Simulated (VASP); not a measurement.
# TeRu (P-6m2) in VASP: further runs

The runs below take TeRu through single point, with LDA+U.

Program: VASP 6.6.1. These are calculated values, not measurements. Logs are shortened: lines on timing, memory, paths and dates and some standing lists are left out, and cuts for length are marked.

## 1. The structure

It takes space group P-6m2 (No. 187, hexagonal). Conventional cell: a = 3.795 Å, b = 3.795 Å, c = 3.704 Å, α = 90.00°, β = 90.00°, γ = 120.00°. Ru (site symmetry -6m2) is surrounded by 6 Te at 2.87 Å. Te (site symmetry -6m2) is surrounded by 6 Ru at 2.87 Å.

The cell comes from a database or a generator and needn't be the stable form of this composition.

## 2. Single point, LDA+U, collinear spin, antiferromagnetic start

INCAR

```
SYSTEM = TeRu
ALGO = Fast
EDIFF = 1E-7
ENCUT = 520
GGA = CA
ISIF = 2
ISMEAR = 0
ISPIN = 2
LASPH = .True.
LCHARG = .False.
LDAU = .True.
LDAUJ = 0 0
LDAUL = 2 -1
LDAUPRINT = 1
LDAUTYPE = 2
LDAUU = 8 0
LMAXMIX = 4
LORBIT = 11
LREAL = .False.
LWAVE = .False.
MAGMOM = 1 -1 0 0
NBANDS = 32
NELM = 100
PREC = Accurate
SIGMA = 0.05
```

KPOINTS

```
k-points
0
Gamma
  5 3 5
  0 0 0
```

POSCAR

```
TeRu
1.0
    1.8975414400      3.2866381900      0.0000000000
   -5.6926243400      3.2866381900      0.0000000000
    0.0000000000      0.0000000000      3.7038128800
Ru Te
2 2
Direct
    0.0000000000      0.0000000000      0.0000000000
    0.5000000000      0.5000000000      0.0000000000
    0.5000000000      0.8333333333      0.5000000000
    0.0000000000      0.3333333333      0.5000000000
```

Potentials or basis: VASP PAW LDA potentials, release 64 (Ru_pv, Te).

Launch:

```console
$ cat potpaw_LDA.64/Ru_pv/POTCAR potpaw_LDA.64/Te/POTCAR > POTCAR
$ mpirun -np 1 vasp_std > vasp.out
```

OUTCAR:

```text
SYSTEM = TeRu
   EDIFF = 1E-7
   ENCUT = 520
   GGA = CA
   ISIF = 2
   ISMEAR = 0
   ISPIN = 2
   LASPH = .True.
   LORBIT = 11
   LREAL = .False.
   NELM = 100
   PREC = Accurate

 ion  position               nearest neighbor table
   1  0.000  0.000  0.000-   3 2.87   3 2.87   3 2.87   3 2.87   4 2.87   4 2.87
   2  0.500  0.500  0.000-   4 2.87   4 2.87   4 2.87   4 2.87   3 2.87   3 2.87
   3  0.500  0.833  0.500-   1 2.87   1 2.87   1 2.87   1 2.87   2 2.87   2 2.87
   4  0.000  0.333  0.500-   2 2.87   2 2.87   2 2.87   2 2.87   1 2.87   1 2.87

  LATTYP: Found a simple orthorhombic cell.
 ALAT       =     3.7038128800
 B/A-ratio  =     1.0246421751
 C/A-ratio  =     1.7747323098

  Lattice vectors:

 A1 = (   0.0000000000,   0.0000000000,   3.7038128800)
 A2 = (   1.8975414400,   3.2866381900,   0.0000000000)
 A3 = (  -5.6926243400,   3.2866381900,   0.0000000000)

Analysis of symmetry for initial positions (statically):
=====================================================================
 Subroutine PRICEL returns following result:

  LATTYP: Found a hexagonal cell.
 ALAT       =     3.7950828856
 C/A-ratio  =     0.9759504579
[... 12 lines left out ...]
 Subroutine GETGRP returns: Found  4 space group operations
 (whereof  4 operations were pure point group operations)
 out of a pool of  8 trial point group operations.

The static configuration has the point symmetry C_2v.

Analysis of symmetry for dynamics (positions and initial velocities):
=====================================================================
 Subroutine PRICEL returns following result:

  LATTYP: Found a hexagonal cell.
 ALAT       =     3.7950828856
 C/A-ratio  =     0.9759504579
[... 12 lines left out ...]
 Subroutine GETGRP returns: Found  4 space group operations
 (whereof  4 operations were pure point group operations)
 out of a pool of  8 trial point group operations.

The dynamic configuration has the point symmetry C_2v.

Analysis of structural, dynamic, and magnetic symmetry:
=====================================================================
 Subroutine PRICEL returns following result:

  LATTYP: Found a hexagonal cell.
 ALAT       =     3.7950828856
 C/A-ratio  =     0.9759504579
[... 12 lines left out ...]
 Subroutine GETGRP returns: Found  4 space group operations
 (whereof  4 operations were pure point group operations)
 out of a pool of  8 trial point group operations.

The overall configuration has the point symmetry C_2v.

 Subroutine INISYM returns: Found  4 space group operations
 (whereof  4 operations are pure point group operations),
 and found     2 'primitive' translations

----------------------------------------------------------------------------------------

                                     Primitive cell

  volume of cell :      46.1979

  direct lattice vectors                    reciprocal lattice vectors
    -1.897541440 -3.286638190  0.000000000     0.000000000 -0.304262271  0.000000000
     3.795082890  0.000000000  0.000000000     0.263498856 -0.152131135  0.000000000
     0.000000000  0.000000000  3.703812880     0.000000000  0.000000000  0.269992041

  length of vectors
     3.795082886  3.795082890  3.703812880     0.304262271  0.304262271  0.269992041

  position of ions in fractional coordinates (direct lattice)
     0.000000000  0.000000000  0.000000000
     0.666666667  0.333333333  0.500000000

  ion indices of the primitive-cell ions
   primitive index   ion index
                 1           1
                 2           4

----------------------------------------------------------------------------------------

 KPOINTS: k-points

Automatic generation of k-mesh.
 Grid dimensions read from file:
 generate k-points for:    5    3    5

 Generating k-lattice:

  Cartesian coordinates                     Fractional coordinates (reciprocal lattice)
     0.026349886  0.045639341  0.000000000     0.200000000  0.000000000  0.000000000
    -0.043916476  0.025355189  0.000000000     0.000000000  0.333333333  0.000000000
     0.000000000  0.000000000  0.053998408     0.000000000  0.000000000  0.200000000

  Length of vectors
     0.052699771  0.050710378  0.053998408

  Shift w.r.t. Gamma in fractional coordinates (k-lattice)
     0.000000000  0.000000000  0.000000000

[... 77 lines left out ...]
   LRPA    =     F    only Hartree local field effects (RPA)
 spin polarized calculation
 RMM-DIIS sequential band-by-band and
 Gauss-broadening in eV      SIGMA  =   0.05
  energy-cutoff  :      520.00
  volume of cell :       92.40
 maximum number of plane-waves:      2506
   NGX = 15   NGY = 25   NGZ = 13

 number of electron      39.9999996 magnetization      -0.0000000

atom =   1  type =  1  l = 2

 onsite density matrix

spin component  1

  0.8982  0.0000 -0.0003  0.0000 -0.0032
  0.0000  0.8769  0.0000  0.0066 -0.0000
 -0.0003  0.0000  0.8870  0.0000  0.0002
  0.0000  0.0066  0.0000  0.8692 -0.0000
[... 47 lines left out ...]
  o =  0.1343  v = -0.0000 -0.8660  0.0000 -0.5000  0.0000  0.0000  0.0000  0.0000  0.0000  0.0000      0.0000  0.0000  0.0000  0.0000  0.0000  0.0000  0.0000  0.0000  0.0000  0.0000
  o =  0.4691  v =  0.5000 -0.0000 -0.0000  0.0000  0.8660  0.0000  0.0000  0.0000  0.0000  0.0000      0.0000  0.0000  0.0000  0.0000  0.0000  0.0000  0.0000  0.0000  0.0000  0.0000
  o =  0.8654  v =  0.0000  0.0000  0.0000  0.0000  0.0000  0.0000  0.5000  0.0000 -0.8660  0.0000      0.0000  0.0000  0.0000  0.0000  0.0000  0.0000  0.0000  0.0000  0.0000  0.0000
  o =  0.8663  v = -0.0764  0.0000 -0.9961  0.0000  0.0441  0.0000  0.0000  0.0000  0.0000  0.0000      0.0000  0.0000  0.0000  0.0000  0.0000  0.0000  0.0000  0.0000  0.0000  0.0000
  o =  0.8807  v =  0.0000  0.0000  0.0000  0.0000  0.0000  0.0000  0.8660  0.0000  0.5000  0.0000      0.0000  0.0000  0.0000  0.0000  0.0000  0.0000  0.0000  0.0000  0.0000  0.0000
  o =  0.8869  v =  0.0000  0.0000  0.0000  0.0000  0.0000 -0.0231  0.0000 -0.9996  0.0000  0.0133      0.0000  0.0000  0.0000  0.0000  0.0000  0.0000  0.0000  0.0000  0.0000  0.0000
  o =  0.8926  v =  0.0000  0.0000  0.0000  0.0000  0.0000 -0.5000  0.0000 -0.0000  0.0000 -0.8660      0.0000  0.0000  0.0000  0.0000  0.0000  0.0000  0.0000  0.0000  0.0000  0.0000
  o =  0.9000  v =  0.0000  0.0000  0.0000  0.0000  0.0000 -0.8657 -0.0000  0.0267 -0.0000  0.4998      0.0000  0.0000  0.0000  0.0000  0.0000  0.0000  0.0000  0.0000  0.0000  0.0000

 number of electron      39.9999996 magnetization       0.0000000

 Free energy of the ion-electron system (eV)
  ---------------------------------------------------
  ext. energy  EPLUGINS =         0.00000000
  ---------------------------------------------------
  free energy    TOTEN  =       -11.91234703 eV

  energy without entropy =      -11.90895797  energy(sigma->0) =      -11.91065250

 E-fermi :   8.2522     XC(G=0): -11.0666

 val. band max:        8.2514800364   @ k =   0.2000   0.0000   0.4000
 cond. band min:       8.2646736191   @ k =  -0.0000   0.3333   0.0000
 fundamental gap:      0.0131935827
 Fermi energy:         8.2521612925

 spin component 1

 k-point     1 :       0.0000    0.0000    0.0000
  band No.  band energies     occupation
      1     -35.0431      1.00000
      2     -34.8644      1.00000
      3     -34.4301      1.00000
      4     -33.0390      1.00000
      5     -32.9725      1.00000
      6     -32.7673      1.00000
[... 619 lines left out ...]
     31      17.2866      0.00000
     32      18.8378      0.00000
 Fermi energy:         8.2521612925

 spin component 2

 k-point     1 :       0.0000    0.0000    0.0000
  band No.  band energies     occupation
      1     -35.0431      1.00000
      2     -34.8644      1.00000
      3     -34.4301      1.00000
      4     -33.0390      1.00000
      5     -32.9725      1.00000
      6     -32.7673      1.00000
[... 619 lines left out ...]
     31      17.2866      0.00000
     32      18.8379      0.00000

------------------------ aborting loop because EDIFF is reached ----------------------------------------

  FORCE on cell =-STRESS in cart. coord.  units (eV):
  Direction    XX          YY          ZZ          XY          YZ          ZX
  --------------------------------------------------------------------------------------
  -------------------------------------------------------------------------------------
  Total        0.8957322      1.3014744      0.3700938      0.3513831      0.0000000      0.0000000
  in kB       15.5323292     22.5680496      6.4175639      6.0931126      0.0000000      0.0000000
  external PRESSURE =      14.8393142 kB  Pullay stress =       0.0000000 kB

 VOLUME and BASIS-vectors are now :
 -----------------------------------------------------------------------------
  energy-cutoff  :      520.00
  volume of cell :       92.40
      direct lattice vectors                 reciprocal lattice vectors
     1.897541440  3.286638190  0.000000000     0.131749428  0.228196704  0.000000000
    -5.692624340  3.286638190  0.000000000    -0.131749428  0.076065568  0.000000000
     0.000000000  0.000000000  3.703812880     0.000000000  0.000000000  0.269992041

 POSITION                                       TOTAL-FORCE (eV/Angst)
 -----------------------------------------------------------------------------------
      0.00000      0.00000      0.00000        -0.023995      0.013854      0.000000
     -1.89754      3.28664      0.00000        -0.023995      0.013854     -0.000000
     -3.79508      4.38218      1.85191         0.023995     -0.013854      0.000000
     -1.89754      1.09555      1.85191         0.023995     -0.013854      0.000000
 -----------------------------------------------------------------------------------
    total drift:                               -0.000011      0.000007     -0.000000

  FREE ENERGIE OF THE ION-ELECTRON SYSTEM (eV)
  ---------------------------------------------------
  free  energy   TOTEN  =       -11.9123470311 eV

  energy  without entropy=      -11.9089579703  energy(sigma->0) =      -11.91065250

 total charge

# of ion       s       p       d       tot
------------------------------------------
    1        0.243   6.129   6.049  12.420
    2        0.243   6.129   6.049  12.420
    3        1.382   2.011   0.052   3.444
    4        1.382   2.011   0.052   3.444
--------------------------------------------------
tot          3.249  16.279  12.201  31.729

 magnetization (x)

# of ion       s       p       d       tot
------------------------------------------
    1        0.014   0.015   2.746   2.775
    2       -0.014  -0.015  -2.746  -2.775
    3        0.012  -0.040   0.003  -0.025
    4       -0.012   0.040  -0.003   0.025
--------------------------------------------------
tot          0.000   0.000   0.000   0.000
```

It took 3.8 min on 1 thread of AMD EPYC 7R43 (Zen 3), shared host; peak memory 0.19 GiB.

What came out:

- Free energy: -11.9123 eV
- Pressure: 1.5 GPa
- Largest force: 0.028 eV/Å
- Band gap on the k mesh: none (metal or under the smearing width)
- Net moment: 0.00 μB per cell
- Site moments: Ru +2.77, -2.77; Te -0.03, +0.03 μB
- Valence electrons inside the program's atomic spheres: Ru 12.42; Te 3.44

Forces on the atoms (eV/Å):
```
Ru  -0.024  0.014  0.000
Ru  -0.024  0.014  0.000
Te   0.024 -0.014  0.000
Te   0.024 -0.014  0.000
```

Levels at points of the mesh, in eV from the Fermi level:
Spin up:
```csv
k point,band 17,band 18,band 19,band 20,band 21,band 22,band 23,band 24
"(0.00, 0.00, 0.00)",-1.25,-0.93,-0.39,-0.32,1.81,2.08,2.49,2.69
```
Spin down:
```
           k point  band 17  band 18  band 19  band 20  band 21  band 22  band 23  band 24
(0.00, 0.00, 0.00)    -1.25    -0.93    -0.39    -0.32     1.81     2.08     2.49     2.69
```

Eigenvalues of the final occupation matrices:
```tsv
site	spin	trace	eigenvalues
site 1 d	1	4.43	0.87 0.88 0.89 0.89 0.90
site 1 d	2	1.67	0.07 0.12 0.13 0.47 0.87
site 2 d	1	1.67	0.07 0.12 0.13 0.47 0.87
site 2 d	2	4.43	0.87 0.88 0.89 0.89 0.90
```

Caveat: the U is typed as a test and isn't derived for this compound. The run has no spin-orbit coupling, so splittings on Te are missing.

## 3. Single point, LDA+U, collinear spin, zero start

INCAR

```
SYSTEM = TeRu
ALGO = Normal
EDIFF = 1E-6
ENCUT = 520
GGA = CA
ISIF = 2
ISMEAR = 0
ISPIN = 2
LASPH = .TRUE.
LCHARG = .TRUE.
LDAU = .TRUE.
LDAUJ = 0 0
LDAUL = 2 -1
LDAUPRINT = 1
LDAUTYPE = 2
LDAUU = 8 0
LELF = .TRUE.
LMAXMIX = 4
LORBIT = 11
LREAL = .FALSE.
LVHAR = .TRUE.
LWAVE = .FALSE.
MAGMOM = 0 0
NELM = 100
PREC = Accurate
SIGMA = 0.05
```

KPOINTS

```
k-points
0
G
  6 6 5
  0 0 0
```

POSCAR

```
TeRu
1.0
    3.7950828900      0.0000000000      0.0000000000
   -1.8975414500      3.2866381900      0.0000000000
    0.0000000000      0.0000000000      3.7038128800
Ru Te
1 1
Direct
    0.0000000000      0.0000000000      0.0000000000
    0.6666666667      0.3333333333      0.5000000000
```

Potentials or basis: VASP PAW LDA potentials, release 64 (Ru_pv, Te).

Launch:

```console
$ cat potpaw_LDA.64/Ru_pv/POTCAR potpaw_LDA.64/Te/POTCAR > POTCAR
$ mpirun -np 1 vasp_std > vasp.out
```

It took 47 s on 1 thread of AMD EPYC 7R43 (Zen 3), shared host; peak memory 0.13 GiB.

The run converged. Its results:

| Property | Result |
| --- | --- |
| Free energy | -5.1342 eV |
| Pressure | -9.2 GPa |
| Band gap on the k mesh | none (metal or under the smearing width) |
| Net moment | -0.09 μB per cell |
| Site moments | Ru -0.21; Te +0.08 μB |
| Valence electrons inside the program's atomic spheres | Ru 12.48; Te 3.40 |

Stress tensor (GPa, compression positive):
```
 -7.76   0.00   0.00
  0.00  -7.76   0.00
  0.00   0.00 -12.02
```

Levels at points of the mesh, in eV from the Fermi level:
Spin up:
| k point | band 6 | band 7 | band 8 | band 9 | band 10 | band 11 | band 12 | band 13 | band 14 |
| --- | --- | --- | --- | --- | --- | --- | --- | --- | --- |
| (0.00, 0.00, 0.00) | -3.88 | -3.88 | -1.08 | 1.09 | 1.09 | 1.45 | 1.45 | 2.97 | 6.25 |
| (0.50, 0.00, 0.00) | -4.09 | -2.66 | -2.06 | -1.87 | -1.12 | 0.91 | 3.53 | 4.07 | 6.34 |
Spin down:
```tsv
k point	band 7	band 8	band 9	band 10	band 11	band 12	band 13	band 14
(0.00, 0.00, 0.00)	-3.89	-1.05	0.18	0.18	1.49	1.49	2.96	6.27
(0.50, 0.00, 0.00)	-2.68	-2.26	-2.10	-1.09	0.02	3.11	4.07	6.36
```

Eigenvalues of the final occupation matrices:
```tsv
site	spin	trace	eigenvalues
site 1 d	1	2.99	0.20 0.20 0.85 0.85 0.89
site 1 d	2	3.19	0.30 0.30 0.85 0.85 0.89
```

Caveat: the U is typed as a test and isn't derived for this compound. The run has no spin-orbit coupling, so splittings on Te are missing.

## 4. Single point, LDA+U, collinear spin, random start

INCAR

```
SYSTEM = TeRu
  PREC = Accurate
  ENCUT = 520
  EDIFF = 1E-7
  ISMEAR = 0
  SIGMA = 0.05
  LREAL = .FALSE.
  LASPH = .TRUE.
  NELM = 60
  ALGO = Fast
  ISIF = 2
  LWAVE = .FALSE.
  LCHARG = .FALSE.
  ISPIN = 2
  MAGMOM = -0.76 0
  LORBIT = 11
  LMAXMIX = 4
  LDAU = .TRUE.
  LDAUTYPE = 2
  LDAUL = 2 -1
  LDAUU = 8 0
  LDAUJ = 0 0
  LDAUPRINT = 1
  GGA = CA
```

KPOINTS

```
Automatic mesh
0
G
  6 6 5
  0 0 0
```

POSCAR is that of step 3.

Launch:

```console
$ cat potpaw_LDA.64/Ru_pv/POTCAR potpaw_LDA.64/Te/POTCAR > POTCAR
$ mpirun -np 1 vasp_std > vasp.out
```

Wall time 28 s (1 thread of AMD EPYC 7R43 (Zen 3), shared host); peak memory 0.12 GiB.

It converged, with:

* Free energy: -5.9802 eV
* Pressure: 3.9 GPa
* Band gap on the k mesh: none (metal or under the smearing width)
* Net moment: -3.18 μB per cell
* Site moments: Ru -3.12; Te +0.00 μB
* Valence electrons inside the program's atomic spheres: Ru 12.32; Te 3.47

Stress tensor (GPa, compression positive):
```
3.11 0.00 0.00
0.00 3.11 0.00
0.00 0.00 5.56
```

Levels at points of the mesh, in eV from the Fermi level:
Spin up:
| k point | band 4 | band 5 | band 6 | band 7 | band 8 | band 9 | band 10 | band 11 | band 12 | band 13 |
| --- | --- | --- | --- | --- | --- | --- | --- | --- | --- | --- |
| (0.00, 0.00, 0.00) | -13.35 | -5.06 | -2.08 | -2.08 | -1.75 | 1.30 | 1.30 | 2.16 | 2.57 | 2.57 |
| (0.50, 0.00, 0.00) | -11.91 | -6.65 | -4.05 | -2.24 | -2.12 | 0.33 | 1.08 | 1.55 | 3.33 | 3.53 |
Spin down:
| k point | band 7 | band 8 | band 9 | band 10 | band 11 | band 12 | band 13 | band 14 |
| --- | --- | --- | --- | --- | --- | --- | --- | --- |
| (0.00, 0.00, 0.00) | -6.43 | -6.12 | -6.12 | -1.88 | 0.30 | 0.30 | 1.69 | 5.24 |
| (0.50, 0.00, 0.00) | -6.70 | -6.27 | -6.19 | -4.57 | -2.08 | 0.76 | 2.75 | 5.08 |

Eigenvalues of the final occupation matrices:
```
    site  spin  trace               eigenvalues
site 1 d     1   1.43  0.14 0.14 0.15 0.15 0.86
site 1 d     2   4.51  0.90 0.90 0.90 0.91 0.91
```

Caveat: the U is typed as a test and isn't derived for this compound.

## 5. Overview

| spin | k mesh | supercell matrix | further INCAR settings | gap on the mesh (eV) | pressure (GPa) | moment (μB) |
| --- | --- | --- | --- | --- | --- | --- |
| collinear, antiferromagnetic start | 5 × 3 × 5 | [1, 1, 0, -1, 1, 0, 0, 0, 1] | ALGO = Fast; EDIFF = 1e-07; NBANDS = 32 | none | 1.5 | 0.00 |
| collinear, zero start | 6 × 6 × 5 | - | ALGO = Normal; EDIFF = 1e-06 | none | -9.2 | 0.09 |
| collinear, random start | 6 × 6 × 5 | - | ALGO = Fast; EDIFF = 1e-07 | none | 3.9 | 3.18 |

Alike in all rows: task single point; level LDA+U; potentials or basis VASP PAW LDA potentials, release 64 (Ru_pv, Te); Ru d U = 8 eV; cell as given; cutoff (eV) 520; smearing gaussian 0.05 eV.

Every run on the cell as given and a fine mesh finds a metal.

Caveats: the U is typed as a test and isn't derived for this compound.

Absolute energies hang on the potentials; compare differences alone.
